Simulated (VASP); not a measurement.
Output of a VASP run:

**OSZICAR**
```
       N       E                     dE             d eps       ncg     rms          rms(c)
DAV:   1     0.389164765852E+03    0.38916E+03   -0.28857E+04  1320   0.164E+03
DAV:   2    -0.418018834420E+01   -0.39334E+03   -0.38262E+03  1446   0.365E+02
DAV:   3    -0.275404107318E+02   -0.23360E+02   -0.23120E+02  1518   0.872E+01
DAV:   4    -0.278632667643E+02   -0.32286E+00   -0.32233E+00  1435   0.111E+01
DAV:   5    -0.278662041998E+02   -0.29374E-02   -0.29350E-02  1492   0.104E+00    0.219E+01
DAV:   6    -0.242570967604E+02    0.36091E+01   -0.23082E+01  1615   0.372E+01    0.130E+01
DAV:   7    -0.240011507878E+02    0.25595E+00   -0.21445E+00  1440   0.122E+01    0.933E+00
DAV:   8    -0.240911481951E+02   -0.89997E-01   -0.14584E+00  1447   0.644E+00    0.397E+00
DAV:   9    -0.239692874499E+02    0.12186E+00   -0.37625E-01  1709   0.389E+00    0.924E-01
DAV:  10    -0.239677085770E+02    0.15789E-02   -0.41329E-02  1335   0.114E+00    0.154E-01
DAV:  11    -0.239677673082E+02   -0.58731E-04   -0.54118E-04  1600   0.138E-01    0.126E-01
DAV:  12    -0.239677766339E+02   -0.93257E-05   -0.76190E-05  1469   0.704E-02    0.516E-02
DAV:  13    -0.239677482912E+02    0.28343E-04   -0.14360E-04  1955   0.837E-02    0.172E-02
DAV:  14    -0.239677496744E+02   -0.13832E-05   -0.12532E-05  1354   0.226E-02    0.204E-02
DAV:  15    -0.239677500592E+02   -0.38475E-06   -0.13212E-07  1023   0.221E-03    0.214E-02
DAV:  16    -0.239677603596E+02   -0.10300E-04   -0.17993E-05  1433   0.242E-02    0.495E-02
DAV:  17    -0.239678094967E+02   -0.49137E-04   -0.84740E-05  1430   0.515E-02    0.116E-01
DAV:  18    -0.239677972980E+02    0.12199E-04   -0.37688E-06  1361   0.147E-02    0.106E-01
DAV:  19    -0.239677609818E+02    0.36316E-04   -0.52840E-05  1444   0.409E-02    0.560E-02
DAV:  20    -0.239677552587E+02    0.57232E-05   -0.47296E-06  1424   0.116E-02    0.419E-02
DAV:  21    -0.239677517052E+02    0.35535E-05   -0.24106E-06  1404   0.888E-03    0.309E-02
DAV:  22    -0.239677484634E+02    0.32418E-05   -0.20628E-05  1431   0.196E-02    0.115E-02
DAV:  23    -0.239677484222E+02    0.41153E-07   -0.16247E-07   884   0.315E-03
   1 F= -.23967748E+02 E0= -.23967748E+02  d E =0.000000E+00
```

### OUTCAR
```
------------------------ aborting loop because EDIFF is reached ----------------------------------------
  FORCE on cell =-STRESS in cart. coord.  units (eV):
  Direction    XX          YY          ZZ          XY          YZ          ZX
  --------------------------------------------------------------------------------------
  Total       -0.0830961     -0.0830961     -0.0830961      0.0000000      0.0000000     -0.0000000
  in kB       -1.2777689     -1.2777689     -1.2777689      0.0000000      0.0000000     -0.0000000
  external PRESSURE =      -1.2777689 kB  Pullay stress =       0.0000000 kB
  volume of cell :      104.19
      direct lattice vectors                 reciprocal lattice vectors
     4.705577897  0.000000000  0.000000000     0.212513749  0.000000000  0.000000000
     0.000000000  4.705577897  0.000000000     0.000000000  0.212513749  0.000000000
     0.000000000  0.000000000  4.705577897     0.000000000  0.000000000  0.212513749
  FREE ENERGIE OF THE ION-ELECTRON SYSTEM (eV)
  ---------------------------------------------------
  free  energy   TOTEN  =       -23.9677484222 eV

  energy  without entropy=      -23.9677484222  energy(sigma->0) =      -23.96774842

 total charge

# of ion       s       p       d       tot
------------------------------------------
    1        0.402   0.258   9.179   9.839
    2        0.402   0.258   9.179   9.839
    3        0.402   0.258   9.179   9.839
    4        0.402   0.258   9.179   9.839
    5        1.540   3.397   0.000   4.938
    6        1.540   3.397   0.000   4.938
--------------------------------------------------
tot          4.687   7.826  36.717  49.230
```
(Selected blocks of OUTCAR.)

**POSCAR**
```
Ag2O
1
    4.7055778965     0.0000000000     0.0000000000
    0.0000000000     4.7055778965     0.0000000000
    0.0000000000     0.0000000000     4.7055778965
Ag O
4 2
Direct
  0.7500000000   0.2500000000   0.7500000000
  0.2500000000   0.7500000000   0.7500000000
  0.7500000000   0.7500000000   0.2500000000
  0.2500000000   0.2500000000   0.2500000000
  0.0000000000   0.0000000000   0.0000000000
  0.5000000000   0.5000000000   0.5000000000
```

**Question.** Reconstruct the remaining input files.

**Answer.** One answer among several that fit: the input of the run itself, PBEsol GGA, plane waves, VASP's PBE PAW potentials (set 64).

File KPOINTS:
```
kpoints
0
gamma
 7 7 7
0 0 0
```

INCAR:
```
SYSTEM=Ag2O
PREC=Accurate; ENCUT=520; LREAL=.FALSE.
LASPH=.TRUE.
EDIFF=1E-7; NELM=100; ALGO=Normal
LMAXMIX=4
ISMEAR=-5
GGA=PS
ISIF=2
LWAVE=.FALSE.; LCHARG=.TRUE.; LORBIT=11
NEDOS=601
```

POTCAR, in this order: Ag O (PBE.64 set). Program: vasp_std.

For a metal the tetrahedron method with Blöchl corrections gives inexact stress and forces.

The compound is Ag2O in the cuprite structure. It was relaxed first.
